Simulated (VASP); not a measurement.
Method: r2SCAN meta-GGA, VASP's PBE PAW potentials (set 64) (plane waves; VASP).

Input for VASP

**INCAR**
```
! general
SYSTEM =MgO
PREC   =Accurate
ENCUT  =600
LREAL  =.FALSE.   ! projection in real space or not
LASPH  =.TRUE.

! electronic loop
EDIFF  =1E-7
NELM   =100
ALGO   =Normal   ! blocked Davidson
LMIXTAU=.TRUE.

! smearing
ISMEAR =0
SIGMA  =0.05   ! width (eV)

! functional
METAGGA=R2SCAN

! ions
ISIF   =2   ! forces and stress, cell fixed

! output
LWAVE  =.FALSE.
LCHARG =.FALSE.
```

File POSCAR:
```
MgO
1
    0.0000000000     2.0973999269     2.0973999269
    2.0973999269     0.0000000000     2.0973999269
    2.0973999269     2.0973999269     0.0000000000
Mg O
1 1
Direct
  0.0000000000   0.0000000000   0.0000000000
  0.4821207203   0.5178792797   0.4821207203
```

KPOINTS:
```
Automatic mesh
0
Gamma
10 10 10
0 0 0
```

POTCAR, in this order: Mg O (PBE.64 set). Program: vasp_std.

The resulting files:

### OSZICAR
```
       N       E                     dE             d eps       ncg     rms          rms(c)
DAV:   1     0.113099156640E+02    0.11310E+02   -0.53395E+03  1896   0.103E+03
DAV:   2    -0.194766052776E+02   -0.30787E+02   -0.29318E+02  2008   0.157E+02
DAV:   3    -0.198339059544E+02   -0.35730E+00   -0.35730E+00  2128   0.200E+01
DAV:   4    -0.198344368637E+02   -0.53091E-03   -0.53091E-03  2216   0.711E-01
DAV:   5    -0.198344374283E+02   -0.56461E-06   -0.56461E-06  2216   0.164E-02    0.685E+00
DAV:   6    -0.159327099729E+02    0.39017E+01   -0.49492E+00  1632   0.157E+01    0.201E+00
DAV:   7    -0.163073178286E+02   -0.37461E+00   -0.13127E+00  1672   0.986E+00    0.195E+00
DAV:   8    -0.160181286515E+02    0.28919E+00   -0.20122E+00  1632   0.126E+01    0.196E+00
DAV:   9    -0.160807101298E+02   -0.62581E-01   -0.64752E-01  1632   0.683E+00    0.444E-01
DAV:  10    -0.161483421458E+02   -0.67632E-01   -0.50665E-02  1632   0.236E+00    0.134E-01
DAV:  11    -0.161485177076E+02   -0.17556E-03   -0.63381E-04  2352   0.255E-01    0.833E-02
DAV:  12    -0.161484698836E+02    0.47824E-04   -0.16664E-04  1744   0.183E-01    0.533E-02
DAV:  13    -0.161484902661E+02   -0.20382E-04   -0.55058E-04  1712   0.274E-01    0.443E-03
DAV:  14    -0.161486015388E+02   -0.11127E-03   -0.36739E-05  1656   0.102E-01    0.332E-03
DAV:  15    -0.161485896955E+02    0.11843E-04   -0.15664E-06  2000   0.167E-02    0.331E-03
DAV:  16    -0.161485989515E+02   -0.92560E-05   -0.12528E-06  1968   0.103E-02    0.511E-04
DAV:  17    -0.161485977924E+02    0.11591E-05   -0.12406E-07  1704   0.599E-03    0.272E-04
DAV:  18    -0.161485993353E+02   -0.15429E-05   -0.87290E-09   960   0.127E-03    0.868E-05
DAV:  19    -0.161485989455E+02    0.38978E-06   -0.19854E-09   928   0.596E-04    0.191E-05
DAV:  20    -0.161485992653E+02   -0.31974E-06   -0.41187E-10   920   0.238E-04    0.637E-06
DAV:  21    -0.161485992250E+02    0.40324E-07   -0.18984E-11   952   0.635E-05
   1 F= -.16148599E+02 E0= -.16148599E+02  d E =-.583565E-21
```

### OUTCAR
```
------------------------ aborting loop because EDIFF is reached ----------------------------------------
  FORCE on cell =-STRESS in cart. coord.  units (eV):
  Direction    XX          YY          ZZ          XY          YZ          ZX
  --------------------------------------------------------------------------------------
  Total       -0.0419079      0.2116308     -0.0419079      0.0000000      0.0000000      0.0000000
  in kB       -3.6385905     18.3745037     -3.6385905      0.0000000      0.0000000      0.0000000
  external PRESSURE =       3.6991076 kB  Pullay stress =       0.0000000 kB
  volume of cell :       18.45
      direct lattice vectors                 reciprocal lattice vectors
     0.000000000  2.097399927  2.097399927    -0.238390396  0.238390396  0.238390396
     2.097399927  0.000000000  2.097399927     0.238390396 -0.238390396  0.238390396
     2.097399927  2.097399927  0.000000000     0.238390396  0.238390396 -0.238390396
 POSITION                                       TOTAL-FORCE (eV/Angst)
 -----------------------------------------------------------------------------------
      0.00000      0.00000      0.00000         0.000000     -0.457234      0.000000
      2.09740      2.02240      2.09740         0.000000      0.457234      0.000000
 -----------------------------------------------------------------------------------
    total drift:                                0.000002      0.003493      0.000002
  FREE ENERGIE OF THE ION-ELECTRON SYSTEM (eV)
  ---------------------------------------------------
  free  energy   TOTEN  =       -16.1485992250 eV

  energy  without entropy=      -16.1485992250  energy(sigma->0) =      -16.14859922
```
(Selected blocks of OUTCAR.)

The compound is MgO in the rock salt structure. This cell was strained or had an atom moved on purpose.
